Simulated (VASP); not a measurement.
# Sr4CaTi3O12 (a cell with a defect) in VASP: notebook

The runs below take Sr4CaTi3O12 (a cell with a defect) through single point, with PBEsol, r2SCAN.

Everything below comes from runs of VASP 6.6.1. Logs are shortened: lines on timing, memory, paths and dates and some standing lists are left out, and cuts for length are marked.

## Step 1: The cell of the first run

The cell holds a defect, 40 atoms: a = 7.783 Å, b = 7.783 Å, c = 7.783 Å, α = 90.00°, β = 90.00°, γ = 90.00°.

## Step 2: Single point, PBEsol

INCAR reads:

```
  PREC = Accurate
  ENCUT = 520
  EDIFF = 1E-6
  ISMEAR = -1
  SIGMA = 0.05
  LREAL = Auto
  LASPH = True
  NELM = 120
  ALGO = Normal
  ISIF = 2
  LWAVE = False
  LCHARG = False
  GGA = PS
  NBANDS = 184
  ISYM = 0
  GGA_COMPAT = False
```

KPOINTS reads:

```
Automatic mesh
0
Gamma
  1 1 1
  0.25 0.25 0.25
```

POSCAR reads:

```
Sr4CaTi3O12
1.0
    7.7828210000      0.0000000000      0.0000000000
    0.0000000000      7.7828210000      0.0000000000
    0.0000000000      0.0000000000      7.7828210000
Sr Ca Ti O
8 2 6 24
Direct
    0.9851560000      0.0042690000      0.9966010000
    0.9595240000      0.0025830000      0.5014080000
    0.9872540000      0.4980110000      0.0077720000
    0.9617840000      0.4961850000      0.4957190000
    0.5159880000      0.9957750000      0.0027510000
    0.5417160000      0.9974260000      0.4979770000
    0.5139140000      0.5025690000      0.9913700000
    0.5394450000      0.5031980000      0.5030790000
    0.2520990000      0.2396440000      0.2538340000
    0.2491030000      0.7604460000      0.7455000000
    0.2480760000      0.2746200000      0.7568970000
    0.2528490000      0.7256020000      0.2428370000
    0.7470940000      0.2545890000      0.2427320000
    0.7479720000      0.2463730000      0.7492000000
    0.7529630000      0.7535980000      0.2495130000
    0.7541900000      0.7453340000      0.7556990000
    0.2533150000      0.1706520000      0.9645850000
    0.2515540000      0.4051240000      0.5028540000
    0.2478250000      0.8294640000      0.0352530000
    0.2497430000      0.5949060000      0.4969620000
    0.7470190000      0.2612100000      0.9950130000
    0.7490480000      0.2480720000      0.5003920000
    0.7545740000      0.7389160000      0.0048140000
    0.7520540000      0.7520160000      0.4996880000
    0.9834950000      0.2408120000      0.2498840000
    0.0011630000      0.2428310000      0.7370360000
    0.0030330000      0.7349390000      0.2645400000
    0.9838880000      0.7923690000      0.7484610000
    0.5174080000      0.2082540000      0.2527870000
    0.4981510000      0.2653130000      0.7357040000
    0.5002220000      0.7572900000      0.2627680000
    0.5177050000      0.7597260000      0.7520940000
    0.2488550000      0.9708140000      0.4082140000
    0.2524180000      0.0292300000      0.5910660000
    0.2615930000      0.5106120000      0.1716280000
    0.2395580000      0.4895890000      0.8280770000
    0.7621880000      0.9909450000      0.2385220000
    0.7390420000      0.0092860000      0.7609370000
    0.7383310000      0.4980380000      0.2515680000
    0.7629990000      0.5021020000      0.7479240000
```

Potentials or basis: VASP PAW PBE potentials, release 64 (Sr_sv, Ca_sv, Ti_sv, O).

Started as:

```sh
$ cat potpaw_PBE.64/Sr_sv/POTCAR potpaw_PBE.64/Ca_sv/POTCAR potpaw_PBE.64/Ti_sv/POTCAR potpaw_PBE.64/O/POTCAR > POTCAR
$ mpirun -np 1 vasp_std > vasp.out
```

OUTCAR:

```text
PREC = Accurate
   ENCUT = 520
   EDIFF = 1E-6
   ISMEAR = -1
   LREAL = Auto
   LASPH = True
   NELM = 120
   ISIF = 2
   GGA = PS
   ISYM = 0

 ion  position               nearest neighbor table
   1  0.985  0.004  0.997-  17 2.47  19 2.47  28 2.54  37 2.56  38 2.65  25 2.70  21 2.73  23 2.74
                            26 2.75  27 2.96  14 3.27  16 3.29  13 3.30  15 3.31  10 3.41   9 3.42
   2  0.960  0.003  0.501-  33 2.38  34 2.39  22 2.52  28 2.53  24 2.53  37 2.56  26 2.64  38 2.65
                            25 2.70  27 2.80  14 3.17  15 3.19  16 3.24   6 3.25  13 3.26  10 3.50
   3  0.987  0.498  0.008-  36 2.41  35 2.49  23 2.61  21 2.63  40 2.67  39 2.71  27 2.72  25 2.75
                            26 2.90  28 3.05  13 3.23  12 3.28  19 3.29  15 3.29  16 3.29  17 3.30
   4  0.962  0.496  0.496-  18 2.36  20 2.37  40 2.50  22 2.54  24 2.57  39 2.58  27 2.61  26 2.74
                            25 2.76  28 3.04  13 3.19  15 3.21  14 3.23  16 3.23   8 3.29  36 3.37
   5  0.516  0.996  0.003-  19 2.47  17 2.47  29 2.55  38 2.56  37 2.65  32 2.68  23 2.73  21 2.74
                            31 2.75  30 2.96  15 3.26  13 3.28  16 3.31  14 3.31   9 3.41  10 3.42
   6  0.542  0.997  0.498-  34 2.38  33 2.39  24 2.52  29 2.52  22 2.53  38 2.56  31 2.64  37 2.65
                            32 2.71  30 2.81  15 3.17  14 3.19  13 3.24   2 3.25  16 3.26   9 3.50
   7  0.514  0.503  0.991-  35 2.41  36 2.49  21 2.61  23 2.63  39 2.67  40 2.71  30 2.72  32 2.73
                            31 2.90  29 3.06  16 3.23  11 3.28  17 3.29  13 3.29  14 3.29  19 3.30
   8  0.539  0.503  0.503-  20 2.37  18 2.37  39 2.50  24 2.55  22 2.57  40 2.58  30 2.61  31 2.74
                            32 2.79  29 3.02  16 3.20  14 3.21  15 3.23  13 3.23   4 3.29  35 3.37
   9  0.252  0.240  0.254-  29 2.08  25 2.09  35 2.21  17 2.31  18 2.33  33 2.41   5 3.41   1 3.42
                             3 3.46   6 3.50   2 3.51   7 3.54   4 3.55   8 3.60
  10  0.249  0.760  0.745-  28 2.08  32 2.09  36 2.21  19 2.32  20 2.32  34 2.41   1 3.41   5 3.42
                             7 3.46   2 3.50   6 3.51   3 3.53   8 3.56   4 3.61
  11  0.248  0.275  0.757-  36 1.76  17 1.81  26 1.94  30 1.95  18 2.22  34 2.31   7 3.28   3 3.31
                             4 3.47   1 3.48   8 3.49   5 3.57   2 3.67   6 3.73
[... 17 lines left out ...]
  24  0.752  0.752  0.500-  15 1.95  16 1.99   6 2.52   2 2.53   8 2.55   4 2.57
  25  0.983  0.241  0.250-  13 1.84   9 2.09   1 2.70   2 2.70   3 2.75   4 2.76
  26  0.001  0.243  0.737-  11 1.94  14 1.97   2 2.64   4 2.74   1 2.75   3 2.90
  27  0.003  0.735  0.265-  12 1.95  15 1.96   4 2.61   3 2.72   2 2.80   1 2.96
  28  0.984  0.792  0.748-  16 1.83  10 2.08   2 2.53   1 2.54   4 3.04   3 3.05
  29  0.517  0.208  0.253-  13 1.83   9 2.08   6 2.52   5 2.55   8 3.02   7 3.06
  30  0.498  0.265  0.736-  14 1.95  11 1.95   8 2.61   7 2.72   6 2.81   5 2.96
  31  0.500  0.757  0.263-  12 1.95  15 1.97   6 2.64   8 2.74   5 2.75   7 2.90
  32  0.518  0.760  0.752-  16 1.84  10 2.09   5 2.68   6 2.71   7 2.73   8 2.79
  33  0.249  0.971  0.408-  34 1.49  12 2.30   2 2.38   6 2.39   9 2.41
  34  0.252  0.029  0.591-  33 1.49  11 2.31   6 2.38   2 2.39  10 2.41
  35  0.262  0.511  0.172-  12 1.76   9 2.21   7 2.41   3 2.49   8 3.37   4 3.44
  36  0.240  0.490  0.828-  11 1.76  10 2.21   3 2.41   7 2.49   4 3.37   8 3.44
  37  0.762  0.991  0.239-  15 1.85  13 2.06   2 2.56   1 2.56   6 2.65   5 2.65
  38  0.739  0.009  0.761-  14 1.85  16 2.06   6 2.56   5 2.56   2 2.65   1 2.65
  39  0.738  0.498  0.252-  13 1.90  15 1.99   8 2.50   4 2.58   7 2.67   3 2.71
  40  0.763  0.502  0.748-  16 1.90  14 1.99   4 2.50   8 2.58   3 2.67   7 2.71

IMPORTANT INFORMATION: All symmetrisations will be switched off!
NOSYMM: (Re-)initialisation of all symmetry stuff for point group C_1.

----------------------------------------------------------------------------------------

                                     Primitive cell

  volume of cell :     471.4234

  direct lattice vectors                    reciprocal lattice vectors
     7.782821000  0.000000000  0.000000000     0.128488115  0.000000000  0.000000000
     0.000000000  7.782821000  0.000000000     0.000000000  0.128488115  0.000000000
     0.000000000  0.000000000  7.782821000     0.000000000  0.000000000  0.128488115

  length of vectors
     7.782821000  7.782821000  7.782821000     0.128488115  0.128488115  0.128488115

  position of ions in fractional coordinates (direct lattice)
     0.985156000  0.004269000  0.996601000
     0.959524000  0.002583000  0.501408000
     0.987254000  0.498011000  0.007772000
     0.961784000  0.496185000  0.495719000
     0.515988000  0.995775000  0.002751000
     0.541716000  0.997426000  0.497977000
[... 32 lines left out ...]
     0.738331000  0.498038000  0.251568000
     0.762999000  0.502102000  0.747924000

  ion indices of the primitive-cell ions
   primitive index   ion index
                 1           1
                 2           2
                 3           3
                 4           4
                 5           5
                 6           6
[... 32 lines left out ...]
                39          39
                40          40

----------------------------------------------------------------------------------------

 KPOINTS: Automatic mesh

Automatic generation of k-mesh.
 Grid dimensions read from file:
 generate k-points for:    1    1    1

 Generating k-lattice:

  Cartesian coordinates                     Fractional coordinates (reciprocal lattice)
     0.128488115  0.000000000  0.000000000     1.000000000  0.000000000  0.000000000
     0.000000000  0.128488115  0.000000000     0.000000000  1.000000000  0.000000000
     0.000000000  0.000000000  0.128488115     0.000000000  0.000000000  1.000000000

  Length of vectors
     0.128488115  0.128488115  0.128488115

  Shift w.r.t. Gamma in fractional coordinates (k-lattice)
     0.250000000  0.250000000  0.250000000

 Subroutine IBZKPT returns following result:
 ===========================================

 Found      4 irreducible k-points:

 Following reciprocal coordinates:
            Coordinates               Weight
  0.250000  0.250000  0.250000      2.000000
 -0.250000  0.250000  0.250000      2.000000
 -0.250000 -0.250000  0.250000      2.000000
  0.250000 -0.250000  0.250000      2.000000
   k-points           NKPTS =      4   k-points in BZ     NKDIM =      4   number of bands    NBANDS=    184
   number of dos      NEDOS =    301   number of ions     NIONS =     40
   total plane-waves  NPLWV = 216000
   dimension x,y,z NGX =    60 NGY =   60 NGZ =   60
   dimension x,y,z NGXF=   120 NGYF=  120 NGZF=  120
   ions per type =               8   2   6  24
   NGX,Y,Z   is equivalent  to a cutoff of  12.82, 12.82, 12.82 a.u.
   NGXF,Y,Z  is equivalent  to a cutoff of  25.63, 25.63, 25.63 a.u.
 SYSTEM =  unknown system
   PREC   = accura    normal or accurate (medium, high low for compatibility)
   ISTART =      0    job   : 0-new  1-cont  2-samecut
   ICHARG =      2    charge: 1-file 2-atom 10-const
   ISPIN  =      1    spin polarized calculation?
   LNONCOLLINEAR =      F non collinear calculations
   LSORBIT =      F    spin-orbit coupling
   LASPH  =      T    aspherical Exc in radial PAW
   ENCUT  =  520.0 eV  38.22 Ry    6.18 a.u.  14.47 14.47 14.47*2*pi/ulx,y,z
   NELM   =    120;   NELMIN=  2; NELMDL= -5     # of ELM steps
   EDIFF  = 0.1E-05   stopping-criterion for ELM
   LREAL  =      T    real-space projection
   EDIFFG = 0.1E-04   stopping-criterion for IOM
   NSW    =      0    number of steps for IOM
   IBRION =     -1    ionic relax: 0-MD 1-quasi-New 2-CG
   NFREE  =      0    steps in history (QN), initial steepest desc. (CG)
   ISIF   =      2    stress and relaxation
   ISYM   =      0    0-nonsym 1-usesym 2-fastsym
   POTIM  = 0.5000    time-step for ionic-motion
   TEBEG  =    0.0;   TEEND  =   0.0 temperature during run
   PSTRESS=    0.0 pullay stress
   NELECT =     316.0000    total number of electrons
   NUPDOWN=      -1.0000    fix difference up-down
   EMIN   =  10.00;   EMAX   =-10.00  energy-range for DOS
   EFERMI =   0.00;   METHOD = LEGACY
   ISMEAR =    -1;   SIGMA  =   0.05  broadening in eV -4-tet -1-fermi 0-gaus
   EFERMI_NEDOS =   21; number of points for ismear=-14 and -15
   IALGO  =     38    algorithm
   IMIX   =      4    mixing-type and parameters
     AMIX     =   0.40;   BMIX     =  1.00
     AMIX_MAG =   1.60;   BMIX_MAG =  1.00
  volume/ion in A,a.u.               =      11.79        79.53
  Fermi-wavevector in a.u.,A,eV,Ry     =   1.432738  2.707482 27.929203  2.052739
  Thomas-Fermi vector in A             =   2.552333
   LORBIT       =      0    0 simple, 1 ext, 2 COOP (PROOUT), +10 PAW based schemes
   GGA     = PS    functional components
   LHFCALC =     F    Hartree Fock is set to
   AEXX    =    0.0000 exact exchange contribution
   IVDW    =     0    specifies the selected vdW correction
   LEPSILON=     F    determine dielectric tensor
   LRPA    =     F    only Hartree local field effects (RPA)
 non-spin polarized calculation
  energy-cutoff  :      520.00
  volume of cell :      471.42
 maximum number of plane-waves:     12704
 NGX is ok and might be reduce to    60
   NGX = 29   NGY = 29   NGZ = 29

 number of electron     315.9999993 magnetization

 Free energy of the ion-electron system (eV)
  ---------------------------------------------------
  ext. energy  EPLUGINS =         0.00000000
  ---------------------------------------------------
  free energy    TOTEN  =      -311.32685089 eV

  energy without entropy =     -311.32685089  energy(sigma->0) =     -311.32685089

 E-fermi :   4.8373     XC(G=0): -11.5068

 val. band max:        3.5931493338   @ k =  -0.2500  -0.2500   0.2500
 cond. band min:       6.3342492095   @ k =   0.2500   0.2500   0.2500
 fundamental gap:      2.7410998756
 Fermi energy:         4.8373150186

 k-point     1 :       0.2500    0.2500    0.2500
  band No.  band energies     occupation
      1     -52.2312      2.00000
      2     -52.2282      2.00000
      3     -51.8659      2.00000
      4     -51.8642      2.00000
      5     -51.8614      2.00000
      6     -51.8603      2.00000
[... 681 lines left out ...]
    169       7.8079      0.00000
    170       7.8967      0.00000
 [bands above 170 left out]

------------------------ aborting loop because EDIFF is reached ----------------------------------------

  FORCE on cell =-STRESS in cart. coord.  units (eV):
  Direction    XX          YY          ZZ          XY          YZ          ZX
  --------------------------------------------------------------------------------------
  -------------------------------------------------------------------------------------
  Total       60.4461190     23.6495363     24.1761882     -1.6530217     -0.2092848     -0.8313299
  in kB      205.4318975     80.3752037     82.1650804     -5.6179518     -0.7112744     -2.8253540
  external PRESSURE =     122.6573939 kB  Pullay stress =       0.0000000 kB

 VOLUME and BASIS-vectors are now :
 -----------------------------------------------------------------------------
  energy-cutoff  :      520.00
  volume of cell :      471.42
      direct lattice vectors                 reciprocal lattice vectors
     7.782821000  0.000000000  0.000000000     0.128488115  0.000000000  0.000000000
     0.000000000  7.782821000  0.000000000     0.000000000  0.128488115  0.000000000
     0.000000000  0.000000000  7.782821000     0.000000000  0.000000000  0.128488115

 POSITION                                       TOTAL-FORCE (eV/Angst)
 -----------------------------------------------------------------------------------
      7.66729      0.03322      7.75637        -0.003585      0.002560      0.008553
      7.46780      0.02010      3.90237        -0.038795     -0.000538      0.012120
      7.68362      3.87593      0.06049        -0.022955     -0.017734      0.017821
      7.48539      3.86172      3.85809        -0.048781     -0.010229     -0.014477
      4.01584      7.74994      0.02141         0.003953      0.001661     -0.005480
      4.21608      7.76279      3.87567         0.039997      0.001923     -0.013624
[... 32 lines left out ...]
      5.74630      3.87614      1.95791         0.006123      0.002738      0.001049
      5.93828      3.90777      5.82096        -0.010280     -0.006850     -0.001586
 -----------------------------------------------------------------------------------
    total drift:                               -0.010454     -0.010008      0.002306

  FREE ENERGIE OF THE ION-ELECTRON SYSTEM (eV)
  ---------------------------------------------------
  free  energy   TOTEN  =      -311.3268508901 eV

  energy  without entropy=     -311.3268508900  energy(sigma->0) =     -311.32685089
```

Wall time 13 min (1 thread of Intel Xeon Platinum 8259CL at 2.50GHz (Skylake/Cascade Lake), shared host); peak memory 0.64 GiB.

Results:

| Item | Value |
| --- | --- |
| Free energy | -311.3269 eV |
| Pressure | 12.3 GPa |
| Largest force | 0.249 eV/Å |
| Band gap on the k mesh | 2.74 eV |

Forces on the atoms (eV/Å):
```
Sr  -0.004  0.003  0.009
Sr  -0.039 -0.001  0.012
Sr  -0.023 -0.018  0.018
Sr  -0.049 -0.010 -0.014
Sr   0.004  0.002 -0.005
Sr   0.040  0.002 -0.014
Sr   0.022  0.020 -0.012
Sr   0.051  0.014  0.014
Ca  -0.007 -0.037  0.008
Ca   0.010  0.038 -0.013
Ti  -0.004 -0.091 -0.106
Ti   0.013  0.084  0.110
Ti  -0.020 -0.002  0.001
Ti   0.015  0.043  0.022
Ti  -0.007 -0.038 -0.011
Ti   0.029  0.004  0.011
O    0.028 -0.001  0.056
O   -0.009 -0.205 -0.001
O   -0.026  0.001 -0.062
O    0.009  0.207  0.000
O    0.006  0.004 -0.017
O   -0.021 -0.002 -0.021
O   -0.011 -0.008  0.005
O    0.019 -0.002  0.012
O   -0.009 -0.008  0.017
O    0.003  0.025 -0.024
O    0.001  0.034 -0.023
O   -0.028  0.007 -0.008
O    0.023 -0.006  0.004
O   -0.005 -0.034  0.025
O   -0.012 -0.026  0.024
O    0.008  0.007 -0.022
O   -0.012 -0.104 -0.222
O    0.010  0.103  0.227
O    0.003 -0.065  0.003
O   -0.002  0.068 -0.005
O    0.001  0.037  0.005
O   -0.004 -0.039 -0.005
O    0.006  0.003  0.001
O   -0.010 -0.007 -0.002
```

Levels at points of the mesh, in eV from the valence-band top:
```csv
k point,band 155,band 156,band 157,band 158,band 159,band 160,band 161,band 162
"(0.25, 0.25, 0.25)",-0.15,-0.08,-0.05,-0.01,2.74,3.22,3.27,3.33
```

Caveat: the PAW data sets were made with another functional, which shifts forces and pressure a little.

## Step 3: Single point, r2SCAN

POSCAR is that of step 2.

INCAR.step1 reads:

```
SYSTEM = Sr4CaTi3O12
  PREC = Accurate
  ENCUT = 580
  ISMEAR = -1
  SIGMA = 0.05
  LREAL = Auto
  LASPH = .TRUE.
  NELM = 120
  NBANDS = 184
  ISYM = 0
  GGA = PE
  ALGO = Normal
  EDIFF = 1E-5
  LWAVE = .TRUE.
  LCHARG = .FALSE.
  GGA_COMPAT = .FALSE.
```

INCAR.step2 reads:

```
SYSTEM = Sr4CaTi3O12
  PREC = Accurate
  ENCUT = 580
  EDIFF = 1E-6
  ISMEAR = -1
  SIGMA = 0.05
  LREAL = Auto
  LASPH = .TRUE.
  NELM = 120
  ALGO = Normal
  ISIF = 2
  LWAVE = .FALSE.
  LCHARG = .FALSE.
  METAGGA = R2SCAN
  LMIXTAU = .TRUE.
  NBANDS = 184
  ISYM = 0
  ISTART = 1
  GGA_COMPAT = .FALSE.
```

KPOINTS is that of step 2.

Potentials or basis: VASP PAW PBE potentials, release 64 (Sr_sv, Ca_sv, Ti_sv, O).

Started as:

```sh
$ cat potpaw_PBE.64/Sr_sv/POTCAR potpaw_PBE.64/Ca_sv/POTCAR potpaw_PBE.64/Ti_sv/POTCAR potpaw_PBE.64/O/POTCAR > POTCAR
$ cp INCAR.step1 INCAR
$ mpirun -np 1 vasp_std > vasp.out
$ cp INCAR.step2 INCAR
$ mpirun -np 1 vasp_std > vasp.out
```

It took 50 min on 1 thread of Intel Xeon Platinum 8259CL at 2.50GHz (Skylake/Cascade Lake), shared host; peak memory 0.82 GiB.

It converged, with:

```yaml
Free_energy: -480.6662 eV
Pressure: 15.6 GPa
Largest_force: 0.486 eV/Å
Band_gap_on_the_k_mesh: 3.23 eV
```

Forces in eV/Å, atoms in the order of the input:
```
Sr   0.009  0.000  0.040
Sr  -0.019  0.001 -0.014
Sr  -0.003 -0.017  0.001
Sr  -0.015 -0.005  0.004
Sr  -0.012  0.007 -0.032
Sr   0.020 -0.002  0.016
Sr   0.001  0.017  0.007
Sr   0.019  0.012  0.000
Ca  -0.011 -0.102  0.030
Ca   0.015  0.103 -0.034
Ti   0.005 -0.101 -0.113
Ti   0.007  0.095  0.115
Ti  -0.013 -0.102 -0.010
Ti   0.022  0.074  0.056
Ti  -0.003 -0.068 -0.036
Ti   0.017  0.110  0.028
O    0.031  0.037 -0.013
O   -0.009 -0.450  0.031
O   -0.033 -0.035  0.009
O    0.009  0.450 -0.029
O    0.006 -0.016 -0.039
O   -0.022  0.017 -0.017
O   -0.008  0.013  0.024
O    0.016 -0.024  0.006
O   -0.072  0.037  0.028
O    0.000  0.027 -0.028
O   -0.004  0.072 -0.017
O   -0.081 -0.095 -0.024
O    0.076  0.092  0.013
O   -0.004 -0.072  0.010
O   -0.006 -0.030  0.028
O    0.074 -0.041 -0.041
O   -0.021 -0.225 -0.424
O    0.021  0.223  0.432
O   -0.002 -0.019  0.049
O    0.001  0.019 -0.051
O   -0.006  0.015  0.022
O    0.000 -0.018 -0.023
O    0.009  0.019 -0.023
O   -0.013 -0.021  0.019
```

Stress tensor (GPa, compression positive):
```
24.74 -0.60 -0.31
-0.60 10.98 -0.04
-0.31 -0.04 11.22
```

Levels at points of the mesh, in eV from the valence-band top:
| k point | band 155 | band 156 | band 157 | band 158 | band 159 | band 160 | band 161 | band 162 |
| --- | --- | --- | --- | --- | --- | --- | --- | --- |
| (0.25, 0.25, 0.25) | -0.13 | -0.07 | -0.04 | -0.01 | 3.23 | 3.70 | 3.77 | 3.80 |

Caveat: the PAW data sets were made with another functional, which shifts forces and pressure a little.
